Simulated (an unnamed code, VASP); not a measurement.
# Cross-check of C3N4 between VASP and the unnamed code

Aim: how closely do two programs agree when they are given the same cell, functional and k mesh? The cell is taken from a series of runs on this material, whose earlier steps may have relaxed, scaled, displaced or heated it; both programs get it as it stands.

Calculated with the unnamed code; plane waves, with VASP 6.6.1 beside it; PBE.

## (1) The structure

The cell holds 7 atoms: 3 C and 4 N. Its edges and angles: a = 4.782 Å, b = 4.782 Å, c = 23.200 Å, α = 90.0°, β = 90.0°, γ = 120.0°. Vacuum lies along c.

As a file:

```
C N
1.0
     4.78167    0.00000    0.00000
    -2.39083    4.14105    0.00000
     0.00000    0.00000   23.20000
C N
3 4
Direct
  0.18652 0.84326 0.50000
  0.65674 0.31348 0.50000
  0.65674 0.84326 0.50000
  0.33680 0.16320 0.50000
  0.33680 0.67361 0.50000
  0.82639 0.16320 0.50000
  0.83333 0.66667 0.50000
```

## (2) the unnamed code: G0W0 gap, PBE

The unnamed code runs on its PAW soft_1 files.

Quasiparticle shifts depend on high empty states and on the cores, so they are the hardest test of two PAW sets.

input.yaml reads:

```yaml
crystal:
  lattice:
    - [4.7816677628, 0.0, 0.0]
    - [-2.3908338814, 4.141045755, 0.0]
    - [0.0, 0.0, 23.2]
  atoms:
    - { symbol: C, position: [0.1865246384, 0.8432623192, 0.5] }
    - { symbol: C, position: [0.6567376808, 0.3134753616, 0.5] }
    - { symbol: C, position: [0.6567376808, 0.8432623192, 0.5] }
    - { symbol: "N", position: [0.3368037031, 0.1631962969, 0.5] }
    - { symbol: "N", position: [0.3368037031, 0.6736074062, 0.5] }
    - { symbol: "N", position: [0.8263925938, 0.1631962969, 0.5] }
    - { symbol: "N", position: [0.8333333333, 0.6666666667, 0.5] }
  periodic: [true, true, false]
kpoints:
  mp_grid: { grid: [3, 3, 1] }
hamiltonian:
  xc: pbe
  pseudopotentials: { kind: paw, paw: { folder: soft_1 } }
scf:
  occupations: { method: fixed }
gw:
  n_empty_bands: 89
  ecut_chi: 19.5
  qp_bands: [v2, c2]
  qp_kpoints: band_edges
  screening: { model: contour_deformation }
```

Launch:

```sh
$ dft run input.yaml --threads 4 --pin off --max-ram 17510MiB --backend cpu --events-out ev --progress --plain --runs-dir out
```

Numbers of over 12 decimals in the logs are rounded to 6 here.

Log:

```text
Engine: dft, aarch64-unknown-linux-gnu
Pseudopotentials: kind: paw
Pseudopotential: C, paw, valence charge 4, recommended cutoff 420 eV (normal), soft_1/C.paw
Pseudopotential: N, paw, valence charge 5, recommended cutoff 420 eV (normal), soft_1/N.paw
Functional definition: PBE
  parameter kappa = 0.804
  parameter beta = 0.066725
  exchange = pbe_x(kappa = kappa, mu = beta*pi^2/3)
  correlation = pbe_c(beta = beta)
Crystal: 7 atoms, lattice volume = 459.386 Å³
Basis set: ecut = 420 eV, 8879 PW (Γ)
Bands: 23, of which v1, the nominal top of the filled ones, is band 16 counted from 1 (15 counted from 0)
Symmetry: 12 space group operations
Space group: P-6m2 (ITA 187), of the structure as read, at distance tolerance 7.7e-5 Å
k-points: 3 of 9 (time reversal used)
Non-local potential: C, projectors of the file, l = 0: 2, l = 1: 2, l = 2: 1
Non-local potential: N, projectors of the file, l = 0: 2, l = 1: 2, l = 2: 1
PAW form: soft (Blöchl's): semilocal exchange-correlation on the pseudo side does not see the compensation charge
PAW one-centre angular grid: C, 110 points (default); XC on 64 Gauss nodes
PAW one-centre angular grid: N, 110 points (default); XC on 64 Gauss nodes
Initial density: superposition of atomic densities (neutral atoms: chi_scale 0, normalization atom)
Initial wavefunctions: pseudopotential atomic-orbital guess
Functional: x = pbe(κ = 0.804, μ = 0.219515), c = pbe(β = 0.066725)
SCF iter   1: F=—  HF=-2290.583921 eV  |F-HF|=—  |Δ(HF+E_count)|=         —  Δρ=5.71e-2  dr2=1.31e1  ethr=3.10e-3  ⟨swp⟩=6.7  Hψ=378  notcnv=0  defer=15
preconditioner: auto → Resta (q_TF=auto, 1.750 Å⁻¹)  ε∞=1.4  [insulator: Δε(μ)=3.847 eV  Ē_g=16.549 eV  n_scr=54 (ndim 8)  ℏωp=9.8 eV  f_vac=0.810  ε∞_Penn≈1.4  vacuum switching on, ρ_ref=2.0e-2 e/Å³]
SCF iter   2: F=—  HF=-2287.006205 eV  |F-HF|=—  |Δ(HF+E_count)|=    3.58e0  Δρ=3.14e-2  dr2=2.94e0  ethr=3.10e-3  ⟨swp⟩=3.7  Hψ=190  notcnv=0  defer=15
SCF iter   3: F=—  HF=-2286.354644 eV  |F-HF|=—  |Δ(HF+E_count)|=   6.52e-1  Δρ=1.16e-2  dr2=4.22e-1  ethr=3.10e-3  ⟨swp⟩=3.0  Hψ=157  notcnv=0  defer=15
SCF iter   4: F=—  HF=-2286.274866 eV  |F-HF|=—  |Δ(HF+E_count)|=   7.98e-2  Δρ=5.44e-3  dr2=8.56e-2  ethr=1.32e-3  ⟨swp⟩=2.7  Hψ=137  notcnv=0  defer=14
SCF iter   5: F=—  HF=-2286.258588 eV  |F-HF|=—  |Δ(HF+E_count)|=   1.63e-2  Δρ=1.51e-3  dr2=3.26e-3  ethr=2.67e-4  ⟨swp⟩=2.0  Hψ=113  notcnv=0  defer=15
SCF iter   6: F=—  HF=-2286.259068 eV  |F-HF|=—  |Δ(HF+E_count)|=   4.80e-4  Δρ=3.11e-4  dr2=2.00e-4  ethr=1.02e-5  ⟨swp⟩=3.0  Hψ=110  notcnv=0  defer=15
SCF iter   7: F=—  HF=-2286.259148 eV  |F-HF|=—  |Δ(HF+E_count)|=   8.04e-5  Δρ=4.62e-5  dr2=5.64e-6  ethr=6.24e-7  ⟨swp⟩=2.3  Hψ=120  notcnv=0  defer=15
SCF iter   8: F=—  HF=-2286.259151 eV  |F-HF|=—  |Δ(HF+E_count)|=   2.45e-6  Δρ=2.32e-5  dr2=1.77e-6  ethr=1.76e-8  ⟨swp⟩=3.0  Hψ=140  notcnv=0  defer=15
SCF iter   9: F=-2286.259150 eV  HF=-2286.259150 eV  |F-HF|=7.32e-8  |Δ(HF+E_count)|=   6.99e-7  Δρ=5.72e-6  dr2=9.66e-8  ethr=3.13e-10  ⟨swp⟩=17.3  Hψ=591  notcnv=0
SCF 1 converged in 9 iterations: F = -2286.259150 eV  dr2 = 9.66e-8
  greatest PAW one-centre occupation: 0.817 electrons in one spin orbital (limit 2), on the N atom at site 5 (counted from 0), in its partial waves of l = 0
NSCF: frozen V_eff on 3 k-points
G₀W₀ screening: q 1/3
[... further progress lines ...]
NSCF: frozen V_eff on 1 k-points
SCF converged after 9 iterations
Free energy (F): -2286.259150 eV
Harris-Foulkes:  -2286.259150 eV  (|F-HF|=7.32e-8)
Internal energy: -2286.259150 eV  (E = F + TS)
E sigma→0 (E₀):  -2286.259150 eV
Fermi energy:    -4.516078 eV
--- Per-component energies (eV) ---
  E_band       = -456.148660
  E_kinetic    = 780.598580
  E_local      = -25813.580342  (includes V_loc(G=0)·N_el)
  E_nonlocal   = 210.199900
  E_hartree    = 12469.932931
  E_xc         = -373.400497
  E_vxc        = -467.701298  (∫ρ·V_xc dr)
  E_paw        = -813.229084  (= ΣΔE_a)
  E_vpaw       = -105.553050  (= ΣTr[D̂ρ^β])
  E_aug_tail   = 0.003837  (compensation charges beyond the density's cutoff)
  E_ewald      = 11253.215524
  E_smearing   = -0.000000  (= −TS)
  E_closure    = 0.000000  (closes the sum)
  Σ components = -2286.259150   (vs F -2286.259150, Δ=0.00e0)
--- Band table (eV) ---
  k-point 0: bands = [... 12 lower, -8.1521, -7.1655, -4.5161, -4.5161, -2.8777, -2.8777, -0.9264 (-0.9267°), -0.2067 (-0.2222°), ... 3 higher]
  k-point 1: bands = [... 12 lower, -8.3290, -6.7327, -6.3939, -4.8441, -2.3147, -1.3322, 0.0187 (0.0184°), 0.7603 (0.7456°), ... 3 higher]
  k-point 2: bands = [... 12 lower, -7.9723, -7.9236, -6.2087, -5.5847, -2.4983, 0.0333, 1.6274 (1.6274°), 1.7992 (1.7991°), ... 3 higher]
  ° read free of the cell's end (the report's vacuum.weakly_bound_levels)
--- G₀W₀: contour deformation, 6 samples at zero and on the imaginary axis and 1 off it, 9 q-points, 89 empty bands' worth ---
  eigenvalues of the whole cell's RPA ε∞ on this k-mesh (on a slab, of 1 + 4πα/V) = 1.0736, 1.6413, 1.6413; static W/v taken at q = 0 is 0.740381
  bands read: the sum over 105 bands ends inside a degenerate multiplet in 1 slot, whose members it reads at an even weight; the widest, k=0: bands 105 to 106 (counted from 1) at 1/2 each
  gw.qp_kpoints: band_edges: 3 of 3 stored k-points solved, in 1 pass; an edge of the gap read off the rows below is read off those points alone
  `?` marks the rows in doubt; gw_qp.tsv's column doubts and the gw_qp event give each row's grounds
    ik  band        ε_KS         Σx   Σc(E_QP)       V_xc       Z   E_QP_lin       E_QP  E_QP is
     0    15     -4.5161   -24.3381     3.7870   -19.4882  0.7837    -5.6091    -5.5790  root
     0    16     -4.5161   -24.3381     3.7870   -19.4882  0.7837    -5.6091    -5.5790  root
     0    17     -2.8777   -10.3882    -2.6494   -15.3307  0.8041    -0.4362    -0.5845  root ?
     0    18     -2.8777   -10.3882    -2.6494   -15.3307  0.8041    -0.4362    -0.5845  root ?
     1    15     -6.3939   -23.9988     4.3136   -18.5520  0.7403    -7.5910    -7.5271  root
     1    16     -4.8441   -24.2773     3.8907   -19.2769  0.7775    -5.9888    -5.9538  root
     1    17     -2.3147   -10.8054    -2.8886   -16.1048  0.7947     0.3077     0.0962  root ?
     1    18     -1.3322   -10.3459    -3.3070   -15.9934  0.7823     1.2938     1.0083  root ?
     2    15     -6.2087   -20.1411     2.2907   -17.5010  0.7928    -6.5606    -6.5582  root
     2    16     -5.5847   -23.7962     4.0373   -18.6326  0.7612    -6.7576    -6.7111  root
     2    17     -2.4983   -10.3651    -2.7865   -15.5508  0.7990     0.0937    -0.0991  root ?
     2    18      0.0333   -10.7222    -3.6801   -17.2087  0.7337     2.7545     2.8397  root
```

The job ended after 8.6 s (4 threads of Arm Neoverse V1, shared host; peak memory 0.88 GiB).

Reading the cycles: dr2 is the Hartree energy of the density residual (eV), the measure of convergence; HF is the Harris–Foulkes estimate of the energy, which meets the free energy F at convergence.

## (3) VASP: G0W0 gap, PBE

The same cell, functional and mesh now go to VASP, with its own data sets.

Lines of VASP's logs that name or quote its potential files are left out.

The run reads the wave functions of an earlier VASP run, which isn't shown here.

INCAR reads:

```
SYSTEM = C3N4
PREC = Accurate
ENCUT = 450
ISMEAR = 0
SIGMA = 0.01
LREAL = .FALSE.
GGA = PE
NBANDS = 105
ALGO = EVGW0
NELMGW = 1
ENCUTGW = 19.5
NOMEGA = 64
PRECFOCK = Fast
NBANDSGW = 24
LWAVE = .FALSE.
LCHARG = .FALSE.
```

POSCAR reads:

```
C3N4
1.0
    4.7816677628      0.0000000000      0.0000000000
   -2.3908338814      4.1410457550      0.0000000000
    0.0000000000      0.0000000000     23.2000000000
C N
3 4
Direct
    0.1865246384      0.8432623192      0.5000000000
    0.6567376808      0.3134753616      0.5000000000
    0.6567376808      0.8432623192      0.5000000000
    0.3368037031      0.1631962969      0.5000000000
    0.3368037031      0.6736074062      0.5000000000
    0.8263925938      0.1631962969      0.5000000000
    0.8333333333      0.6666666667      0.5000000000
```

KPOINTS reads:

```
Automatic mesh
0
Gamma
3 3 1
0 0 0
```

Potentials, in the order of the species: C_GW and N_GW (PBE family, release 64).

Launch:

```sh
$ export OMP_NUM_THREADS=3
$ mpirun -np 1 vasp_std
```

Log:

```text
[banner, memory and clock lines left out]
running    1 mpi-ranks, on    1 nodes
 distrk:  each k-point on    1 cores,    1 groups
 distr:  one band on    1 cores,    1 groups
 Offloading initialized ...    1 GPUs detected
 POSCAR found type information on POSCAR C N
 POSCAR found :  2 types and       7 ions
|                                                                             |
|           W    W    AA    RRRRR   N    N  II  N    N   GGGG   !!!           |
|           W    W   A  A   R    R  NN   N  II  NN   N  G    G  !!!           |
|           W    W  A    A  R    R  N N  N  II  N N  N  G       !!!           |
|           W WW W  AAAAAA  RRRRR   N  N N  II  N  N N  G  GGG   !            |
|           WW  WW  A    A  R   R   N   NN  II  N   NN  G    G                |
|           W    W  A    A  R    R  N    N  II  N    N   GGGG   !!!           |
|                                                                             |
|     The default for ENCUTGWSOFT is different in this version of VASP.       |
|     please manually set ENCUTGWSOFT =19.5 in the INCAR file.                |
|                                                                             |

 LDA part: xc-table for (Slater+PW92), standard interpolation
 found WAVECAR, reading the header
 POSCAR, INCAR and KPOINTS ok, starting setup
 FFT: planning ... GRIDC
 FFT: planning ... GRID_SOFT
 FFT: planning ... GRID
 reading WAVECAR
 the WAVECAR file was read successfully
 initial charge from wavefunction

 The Fermi energy was updated, please check that it is located mid-gap
 values below the HOMO (VB) or above the LUMO (CB) will cause erroneous energies
 E-fermi :  -2.5329

 calculate exact exchange contribution
 the WAVEDER file was read successfully
energies w=
    0.000    0.000    0.512    0.000    1.023    0.000    1.532    0.000
    2.038    0.000    2.542    0.000    3.041    0.000    3.536    0.000
    4.026    0.000    4.510    0.000    4.989    0.000    5.462    0.000
    5.930    0.000    6.392    0.000    6.848    0.000    7.299    0.000
    7.746    0.000    8.187    0.000    8.625    0.000    9.058    0.000
    9.489    0.000    9.917    0.000   10.344    0.000   10.768    0.000
   11.193    0.000   11.617    0.000   12.042    0.000   12.469    0.000
   12.897    0.000   13.330    0.000   13.766    0.000   14.207    0.000
   14.655    0.000   15.109    0.000   15.572    0.000   16.044    0.000
   16.528    0.000   17.024    0.000   17.533    0.000   18.059    0.000
   18.602    0.000   19.165    0.000   19.750    0.000   20.360    0.000
   20.998    0.000   21.668    0.000   22.372    0.000   23.116    0.000
   23.905    0.000   24.744    0.000   25.640    0.000   26.601    0.000
   27.636    0.000   28.757    0.000   29.975    0.000   31.307    0.000
   32.772    0.000   34.392    0.000   36.195    0.000   38.217    0.000
   40.503    0.000   43.110    0.000   46.111    0.000   49.606    0.000
 responsefunction array rank=      95
 LDA part: xc-table for (Slater+PW92), standard interpolation

 allocating  64 responsefunctions rank=    95
 shmem allocating  64 responsefunctions rank=    95
 response function shared by NCSHMEM nodes    1
 Doing            64  frequencies on each core in blocks of            64
NQ=   1    0.0000    0.0000    0.0000,
|.........|.........|.........|.........|.........|.........|.........|.........
 performed         40000 updates of chi_q(r,r)
 total number of BLAS operations          2.94 Gflops
NQ=   2    0.3333    0.0000    0.0000,
|.........|.........|.........|.........|.........|.........|.........|.........
 performed        100000 updates of chi_q(r,r)
 total number of BLAS operations          6.80 Gflops
NQ=   3    0.3333    0.3333    0.0000,
|.........|.........|.........|.........|.........|.........|.........|.........
 performed        150000 updates of chi_q(r,r)
 total number of BLAS operations          9.28 Gflops
 resolving degeneracies of screened two electron integrals

 calculate QP shifts <psi_nk| G(iteration)W_0 |psi_nk>: iteration 1
 entering main loop
```

Parts of OUTCAR (step 3):

```text
ion  position               nearest neighbor table
   1  0.187  0.843  0.500-   4 1.33   5 1.33   7 1.46
   2  0.657  0.313  0.500-   4 1.33   6 1.33   7 1.46
   3  0.657  0.843  0.500-   6 1.33   5 1.33   7 1.46
   4  0.337  0.163  0.500-   1 1.33   2 1.33
   5  0.337  0.674  0.500-   3 1.33   1 1.33
   6  0.826  0.163  0.500-   3 1.33   2 1.33
   7  0.833  0.667  0.500-   3 1.46   2 1.46   1 1.46

  LATTYP: Found a hexagonal cell.
 ALAT       =     4.7816677628
 C/A-ratio  =     4.8518636490

 Subroutine GETGRP returns: Found 12 space group operations
 (whereof  4 operations were pure point group operations)

The static configuration has the point symmetry C_2v.
 The point group associated with its full space group is D_3h.

 Found      3 irreducible k-points:

   k-points           NKPTS =      3   k-points in BZ     NKDIM =      9   number of bands    NBANDS=    105

   dimension x,y,z NGX =    36 NGY =   36 NGZ =  162
   dimension x,y,z NGXF=    72 NGYF=   72 NGZF=  324

   ENCUT  =  450.0 eV  33.07 Ry    5.75 a.u.   8.27  8.27 40.13*2*pi/ulx,y,z

   NELECT =      32.0000    total number of electrons

  energy-cutoff  :      450.00
  volume of cell :      459.39
      direct lattice vectors                 reciprocal lattice vectors
     4.781667763  0.000000000  0.000000000     0.209132054  0.120742448 -0.000000000
    -2.390833881  4.141045755  0.000000000     0.000000000  0.241484895  0.000000000
     0.000000000  0.000000000 23.200000000     0.000000000 -0.000000000  0.043103448

 k-points in reciprocal lattice and weights: Automatic mesh
   0.00000000  0.00000000  0.00000000       0.111
   0.33333333  0.00000000  0.00000000       0.667
   0.33333333  0.33333333  0.00000000       0.222

 E-fermi :  -2.5329

 QP shifts <psi_nk| G(iteration)W_0 |psi_nk>: iteration 1
 for sc-GW calculations column KS-energies equals QP-energies in previous step
 and V_xc(KS)=  KS-energies - (<T + V_ion + V_H > + <T+V_H+V_ion>^1  + <V_x>^1)
 k-point   1 :       0.0000    0.0000    0.0000
  band No.  KS-energies  QP-energies   sigma(KS)   V_xc(KS)     V^pw_x(r,r')   Z            occupation Imag(sigma)
    ...
     13      -7.0117      -7.8456     -16.2752     -15.2430     -18.4526       0.8079       2.0000       0.0725
     14      -6.0145      -7.0988     -17.6858     -16.3574     -20.2337       0.8162       2.0000       0.0666
     15      -3.3255      -4.8428     -20.1761     -18.3284     -23.1594       0.8212       2.0000       0.0703
     16      -3.3255      -4.8428     -20.1761     -18.3284     -23.1594       0.8212       2.0000       0.0703
     17      -1.7402       1.0508     -11.2320     -14.5689      -9.6713       0.8364       0.0000      -0.0446
     18      -1.7402       1.0508     -11.2320     -14.5689      -9.6713       0.8364       0.0000      -0.0446
     19       0.2214       0.8968      -2.6331      -3.3801      -1.1311       0.9041       0.0000      -0.0400
     20       0.9329       1.1044      -1.2687      -1.4528      -0.3289       0.9316       0.0000      -0.0270
    ...

 k-point   2 :       0.3333    0.0000    0.0000
  band No.  KS-energies  QP-energies   sigma(KS)   V_xc(KS)     V^pw_x(r,r')   Z            occupation Imag(sigma)
    ...
     13      -7.1888      -8.0409     -16.1200     -15.0562     -18.3245       0.8010       2.0000       0.0781
     14      -5.5867      -6.5424     -17.3218     -16.1597     -19.3650       0.8224       2.0000       0.0530
     15      -5.2088      -6.8254     -19.4811     -17.4033     -22.8447       0.7780       2.0000       0.1184
     16      -3.6509      -5.2288     -20.0306     -18.1025     -23.0884       0.8184       2.0000       0.0750
     17      -1.1760       1.7770     -11.6574     -15.2534     -10.0083       0.8212       0.0000      -0.0506
     18      -0.1892       2.7706     -11.4621     -15.1071      -9.5207       0.8120       0.0000      -0.0701
     19       1.1666       1.9109      -2.7308      -3.5576      -1.1982       0.9002       0.0000      -0.0427
     20       1.9002       2.0923      -1.3386      -1.5451      -0.3822       0.9297       0.0000      -0.0294
    ...

 k-point   3 :       0.3333    0.3333    0.0000
  band No.  KS-energies  QP-energies   sigma(KS)   V_xc(KS)     V^pw_x(r,r')   Z            occupation Imag(sigma)
    ...
     13      -6.7913      -8.3640     -18.5162     -16.4271     -22.2120       0.7528       2.0000       0.2488
     14      -6.7354      -8.5042     -19.7329     -17.3964     -23.6411       0.7570       2.0000       0.2025
     15      -5.0641      -5.8753     -17.6386     -16.6635     -19.4621       0.8320       2.0000       0.0447
     16      -4.3946      -5.9843     -19.5030     -17.5084     -22.6637       0.7970       2.0000       0.0922
     17      -1.3576       1.5993     -11.1695     -14.7341      -9.5855       0.8295       0.0000      -0.0466
     18       1.1790       4.2818     -12.1788     -16.1563      -9.7607       0.7801       0.0000      -0.1355
     19       2.7739       3.7994      -3.3023      -4.4639      -1.5756       0.8828       0.0000      -0.0564
     20       2.9494       3.8051      -2.9792      -3.9415      -1.3102       0.8892       0.0000      -0.0536
    ...
```

## (4) Comparison

Known differences besides the potentials themselves: fixed occupations in the unnamed code, narrow Gaussian smearing in VASP; the unnamed code cuts the interaction across the vacuum, VASP repeats the sheet without a dipole correction; the cutoff is 420 eV in the unnamed code and 450 eV in VASP; VASP leaves aspherical gradient terms in its spheres out (LASPH is not set), the unnamed code keeps them; the unnamed code integrates over frequency by contour deformation, VASP on a grid of NOMEGA points; the unnamed code's G0W0 levels solve the quasiparticle equation, VASP's are linearised. Total energies have different zeros and are not compared.

Both answers:

| quantity | unnamed code | VASP | difference |
| --- | --- | --- | --- |
| G0W0 gap on the mesh (eV) | 4.99 | 5.74 | -0.75 |
| Kohn-Sham gap under it (eV) | 1.64 | 1.59 | +0.05 |

Where the cell holds vacuum, a pressure given here is an average over it and none of the material.

## (5) Outcome

```
difference in G0W0 gap on the mesh (G0W0 gap, PBE) : -0.75 eV
```

In words: The difference in G0W0 gap on the mesh is -0.75 eV (G0W0 gap, PBE). What causes the difference of the G0W0 gap, PBE pair stays open here. How closely two codes agree says nothing of how well the functional describes the real material.

[Lines on the potential files, build, host, timing and source positions are cut from VASP's logs without a mark.]

[Logs are printed without paths, hosts, clocks, repeated set-up lines and the standing remarks that a program may print on its own settings, such as how far it seeks lower states.]

[Hosts, paths, dates, database ids (printed as entryN), source tags and the programs' standing remarks are cut or masked in the printed files.]

[VASP runs that did not converge can be left out without a line of their own.]
